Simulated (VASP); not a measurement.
A convergence study with VASP on W (bcc): one setting is varied, all else stays as given below, so the limit is that of these other settings.

```yaml
crystal:
  lattice:
    - [-1.58000, 1.58000, 1.58000]
    - [1.58000, -1.58000, 1.58000]
    - [1.58000, 1.58000, -1.58000]
  atoms:
    - { symbol: W, position: [0.00000, 0.00000, 0.00000] }
```

Method: PBEsol GGA, VASP's PBE PAW potentials (set 64) (plane waves; VASP 6.6.1). The tightest run used: 550 eV cut-off, 26×26×26 Γ-centred mesh, first-order Methfessel-Paxton smearing of 0.10 eV, potentials W_sv.

```
setting        E (eV/atom)  pressure (GPa)  irreducible k-points
-------------  -----------  --------------  --------------------
1×1×1 mesh        -13.6628          127.35                     1
2×2×2 mesh        -13.0613           12.27                     3
3×3×3 mesh        -13.3656            7.72                     4
4×4×4 mesh        -13.6487           -2.18                     8
5×5×5 mesh        -13.8529           -1.25                    10
6×6×6 mesh        -13.8553           -3.07                    16
8×8×8 mesh        -13.8044           -0.66                    29
9×9×9 mesh        -13.8144           -1.38                    35
10×10×10 mesh     -13.7983           -0.88                    47
11×11×11 mesh     -13.7823           -0.94                    56
12×12×12 mesh     -13.8038           -0.89                    72
13×13×13 mesh     -13.8192           -1.44                    84
```

Q: These are the cheaper rows. Estimate the results at 26×26×26 mesh, and how far the last row shown lies from them.

A: 
```tsv
quantity	tightest run	last row shown is off by
E (eV/atom)	-13.8050	-0.0142
pressure (GPa)	-1.21	-0.23
```

The compound is W in the bcc structure. The cell was not relaxed at this level.
